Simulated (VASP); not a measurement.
All values below come from PBEsol GGA, VASP's PBE PAW potentials (set 64) (plane waves; VASP 6.6.1).

VASP ran on this input.

File KPOINTS:
```
Automatic mesh
0
Gamma
5 5 5
0 0 0
```

**POSCAR**
```
TbCu5
5.030
  1.0000000000   0.0000000000   0.0000000000
 -0.5000000000   0.8660254473   0.0000000000
  0.0000000000   0.0000000000   0.8131212724
Cu Tb
5 1
direct
  0.5000000000   0.0000000000   0.5000000000
  0.5000000000   0.5000000000   0.5000000000
  0.0000000000   0.5000000000   0.5000000000
  0.3333330000   0.6666670000   0.0000000000
  0.6666670000   0.3333330000   0.0000000000
  0.0000000000   0.0000000000   0.0000000000
```

INCAR:
```
ALGO = Normal
EDIFF = 1E-6
ENCUT = 300
GGA = PS
ISIF = 2
ISMEAR = -1
ISPIN = 2
LASPH = T
LCHARG = F
LMAXMIX = 6
LORBIT = 11
LREAL = F
LWAVE = F
MAGMOM = 5*0.0 6.0
NELM = 100
PREC = Accurate
SIGMA = 0.1
SYSTEM = TbCu5
```

POTCAR, in this order: Cu Tb (PBE.64 set). Program: vasp_std.

What VASP printed:

**OUTCAR**
```
 ion  position               nearest neighbor table
   1  0.500  0.000  0.500-   4 2.51   5 2.51   4 2.51   5 2.51   2 2.52   3 2.52   2 2.52   3 2.52
  LATTYP: Found a hexagonal cell.
 ALAT       =     5.0300000000
 C/A-ratio  =     0.8131212724
 Subroutine PRICEL returns:
 Original cell was already a primitive cell.
 Subroutine GETGRP returns: Found 24 space group operations
The static configuration has the point symmetry D_6h.
The dynamic configuration has the point symmetry D_6h.
The overall configuration has the point symmetry D_6h.
 Subroutine INISYM returns: Found 24 space group operations
 Subroutine IBZKPT returns following result:
 Found     15 irreducible k-points:

 Following reciprocal coordinates:
            Coordinates               Weight
  0.000000  0.000000  0.000000      1.000000
  0.200000  0.000000  0.000000      6.000000
  0.400000 -0.000000  0.000000      6.000000
  0.200000  0.200000  0.000000      6.000000
  0.400000  0.200000  0.000000      6.000000
  0.000000  0.000000  0.200000      2.000000
  0.200000  0.000000  0.200000     12.000000
  0.400000 -0.000000  0.200000     12.000000
  0.200000  0.200000  0.200000     12.000000
  0.400000  0.200000  0.200000     12.000000
  0.000000  0.000000  0.400000      2.000000
  0.200000  0.000000  0.400000     12.000000
  0.400000 -0.000000  0.400000     12.000000
  0.200000  0.200000  0.400000     12.000000
  0.400000  0.200000  0.400000     12.000000
   k-points           NKPTS =     15   k-points in BZ     NKDIM =     15   number of bands    NBANDS=     47
   number of dos      NEDOS =    301   number of ions     NIONS =      6
   total plane-waves  NPLWV =  18816
   dimension x,y,z NGX =    28 NGY =   28 NGZ =   24
   dimension x,y,z NGXF=    56 NGYF=   56 NGZF=   48
   ions per type =               5   1
   PREC   = accura    normal or accurate (medium, high low for compatibility)
   ISTART =      0    job   : 0-new  1-cont  2-samecut
   ICHARG =      2    charge: 1-file 2-atom 10-const
   ISPIN  =      2    spin polarized calculation?
   LNONCOLLINEAR =      F non collinear calculations
   LSORBIT =      F    spin-orbit coupling
   INIWAV =      1    electr: 0-lowe 1-rand  2-diag
   ENCUT  =  300.0 eV  22.05 Ry    4.70 a.u.   7.10  7.10  5.78*2*pi/ulx,y,z
   NELM   =    100;   NELMIN=  2; NELMDL= -5     # of ELM steps
   EDIFF  = 0.1E-05   stopping-criterion for ELM
   LREAL  =      F    real-space projection
   NLSPLINE    = F    spline interpolate recip. space projectors
   LMAXMIX     =    6 max onsite mixed and CHGCAR
   VOSKOWN=      0    Vosko Wilk Nusair interpolation
   EDIFFG = 0.1E-04   stopping-criterion for IOM
   NSW    =      0    number of steps for IOM
   NBLOCK =      1;   KBLOCK =      1    inner block; outer block
   IBRION =     -1    ionic relax: 0-MD 1-quasi-New 2-CG
   NFREE  =      0    steps in history (QN), initial steepest desc. (CG)
   ISIF   =      2    stress and relaxation
   ISYM   =      2    0-nonsym 1-usesym 2-fastsym
   TEIN   =    0.0    initial temperature
   TEBEG  =    0.0;   TEEND  =   0.0 temperature during run
   SMASS  =  -3.00    Nose mass-parameter (am)
   PSTRESS=    0.0 pullay stress
   NELECT =      74.0000    total number of electrons
   EFERMI =   0.00;   METHOD = LEGACY
   ISMEAR =    -1;   SIGMA  =   0.10  broadening in eV -4-tet -1-fermi 0-gaus
   IALGO  =     38    algorithm
   LDIAG  =      T    sub-space diagonalisation (order eigenvalues)
   IMIX   =      4    mixing-type and parameters
     AMIX     =   0.40;   BMIX     =  1.00
     AMIX_MAG =   1.60;   BMIX_MAG =  1.00
     AMIN     =   0.10
   GGA     = PS    functional components
   VOSKOWN =     0    Vosko Wilk Nusair interpolation
   LHFCALC =     F    Hartree Fock is set to
...
```

**OSZICAR**
```
       N       E                     dE             d eps       ncg     rms          rms(c)
DAV:   1     0.532962992880E+03    0.53296E+03   -0.20646E+04  3249   0.252E+03
DAV:   2     0.603144959789E+02   -0.47265E+03   -0.45179E+03  3068   0.428E+02
DAV:   3    -0.296897850277E+02   -0.90004E+02   -0.82559E+02  3148   0.194E+02
DAV:   4    -0.374193100312E+02   -0.77295E+01   -0.75548E+01  4484   0.601E+01
DAV:   5    -0.385546516751E+02   -0.11353E+01   -0.11062E+01  5220   0.181E+01    0.538E+01
DAV:   6    -0.543370798518E+02   -0.15782E+02   -0.14030E+02  3527   0.331E+02    0.107E+02
DAV:   7    -0.429547897210E+02    0.11382E+02   -0.17273E+02  3210   0.862E+01    0.121E+02
DAV:   8    -0.373779096993E+02    0.55769E+01   -0.48821E+01  4072   0.558E+01    0.327E+01
DAV:   9    -0.331521269899E+02    0.42258E+01   -0.16955E+01  3713   0.624E+01    0.235E+01
DAV:  10    -0.321173654305E+02    0.10348E+01   -0.59123E+00  4625   0.598E+01    0.241E+01
DAV:  11    -0.322330722804E+02   -0.11571E+00   -0.23011E+00  4383   0.106E+01    0.245E+01
DAV:  12    -0.321228052643E+02    0.11027E+00   -0.18618E-01  4889   0.422E+00    0.284E+01
DAV:  13    -0.323753940469E+02   -0.25259E+00   -0.17026E-01  5087   0.516E+00    0.264E+01
DAV:  14    -0.323325079033E+02    0.42886E-01   -0.11013E+00  3882   0.216E+01    0.145E+01
DAV:  15    -0.323915563878E+02   -0.59048E-01   -0.68396E-01  3981   0.194E+01    0.137E+01
DAV:  16    -0.323862197740E+02    0.53366E-02   -0.23910E-01  4314   0.123E+01    0.111E+01
DAV:  17    -0.323914525945E+02   -0.52328E-02   -0.12367E-01  4043   0.357E+00    0.104E+01
DAV:  18    -0.323920952095E+02   -0.64261E-03   -0.27965E-02  4981   0.211E+00    0.957E+00
DAV:  19    -0.323910656978E+02    0.10295E-02   -0.89439E-03  4857   0.147E+00    0.848E+00
DAV:  20    -0.323854879113E+02    0.55778E-02   -0.75708E-03  4435   0.178E+00    0.678E+00
DAV:  21    -0.323895644364E+02   -0.40765E-02   -0.14169E-02  4694   0.150E+00    0.493E+00
DAV:  22    -0.323926432345E+02   -0.30788E-02   -0.25699E-03  3992   0.742E-01    0.496E+00
DAV:  23    -0.323930602831E+02   -0.41705E-03   -0.88678E-04  4537   0.488E-01    0.481E+00
DAV:  24    -0.323939553886E+02   -0.89511E-03   -0.61621E-04  4669   0.297E-01    0.437E+00
DAV:  25    -0.323960448002E+02   -0.20894E-02   -0.37952E-03  4329   0.616E-01    0.267E+00
DAV:  26    -0.323982780019E+02   -0.22332E-02   -0.12319E-03  4281   0.108E+00    0.221E+00
DAV:  27    -0.323986791905E+02   -0.40119E-03   -0.55782E-04  4660   0.425E-01    0.187E+00
DAV:  28    -0.323983488305E+02    0.33036E-03   -0.46315E-04  4575   0.289E-01    0.140E+00
DAV:  29    -0.323991499625E+02   -0.80113E-03   -0.71470E-04  3616   0.337E-01    0.980E-01
DAV:  30    -0.323996941038E+02   -0.54414E-03   -0.37066E-04  4482   0.555E-01    0.555E-01
DAV:  31    -0.323997958026E+02   -0.10170E-03   -0.10822E-04  4161   0.111E-01    0.418E-01
DAV:  32    -0.323998422336E+02   -0.46431E-04   -0.48527E-05  4404   0.171E-01    0.278E-01
DAV:  33    -0.323998177400E+02    0.24494E-04   -0.60524E-05  4263   0.138E-01    0.277E-01
DAV:  34    -0.323998289206E+02   -0.11181E-04   -0.83585E-06  3400   0.363E-02    0.213E-01
DAV:  35    -0.323998596973E+02   -0.30777E-04   -0.33333E-05  3894   0.178E-01    0.712E-02
DAV:  36    -0.323998603629E+02   -0.66567E-06   -0.10338E-05  3882   0.623E-02    0.362E-02
DAV:  37    -0.323998631402E+02   -0.27772E-05   -0.52311E-06  2567   0.216E-02    0.211E-02
DAV:  38    -0.323998630795E+02    0.60700E-07   -0.60217E-07  1431   0.169E-02
   1 F= -.32399863E+02 E0= -.32238328E+02  d E =-.323071E+00  mag=     6.0261
```

File OUTCAR:
```
------------------------ aborting loop because EDIFF is reached ----------------------------------------
  FORCE on cell =-STRESS in cart. coord.  units (eV):
  Direction    XX          YY          ZZ          XY          YZ          ZX
  --------------------------------------------------------------------------------------
  Total       -3.2931184     -3.2931188     -3.5632481      0.0000000     -0.0000000      0.0000000
  in kB      -58.8746041    -58.8746100    -63.7040021      0.0000000     -0.0000000      0.0000000
  external PRESSURE =     -60.4844054 kB  Pullay stress =       0.0000000 kB
  volume of cell :       89.62
      direct lattice vectors                 reciprocal lattice vectors
     5.030000000  0.000000000  0.000000000     0.198807157  0.114781360  0.000000000
    -2.515000000  4.356108000  0.000000000     0.000000000  0.229562720  0.000000000
     0.000000000  0.000000000  4.090000000     0.000000000  0.000000000  0.244498778
  FREE ENERGIE OF THE ION-ELECTRON SYSTEM (eV)
  ---------------------------------------------------
  free  energy   TOTEN  =       -32.3998630795 eV

  energy  without entropy=      -32.0767923692  energy(sigma->0) =      -32.23832772

 total charge

# of ion       s       p       d       f       tot
--------------------------------------------------
    1        0.482   0.382   9.141   0.000  10.005
    2        0.482   0.382   9.141   0.000  10.005
    3        0.482   0.382   9.141   0.000  10.005
    4        0.507   0.378   9.138   0.000  10.023
    5        0.507   0.378   9.138   0.000  10.023
    6        2.049   5.616   0.446   8.126  16.238
--------------------------------------------------
tot          4.509   7.519  46.145   8.126  66.299

 magnetization (x)

# of ion       s       p       d       f       tot
--------------------------------------------------
    1        0.000   0.003   0.015   0.000   0.018
    2        0.000   0.003   0.015   0.000   0.018
    3        0.000   0.003   0.015   0.000   0.018
    4       -0.001   0.006   0.008   0.000   0.013
    5       -0.001   0.006   0.008   0.000   0.013
    6        0.000  -0.042   0.069   5.697   5.724
--------------------------------------------------
tot         -0.000  -0.022   0.129   5.697   5.803
```
(Selected blocks of OUTCAR.)

At this cut-off the stress carries a Pulay error, which pulls relaxed volumes low.

The structure comes from a measured TbCu5 entry of the Crystallography Open Database, whose conditions weren't checked. The cell was not relaxed at this level. The k-mesh is coarse (spacing up to 0.31 per Å, 2π included), so the numbers may not be converged in it.
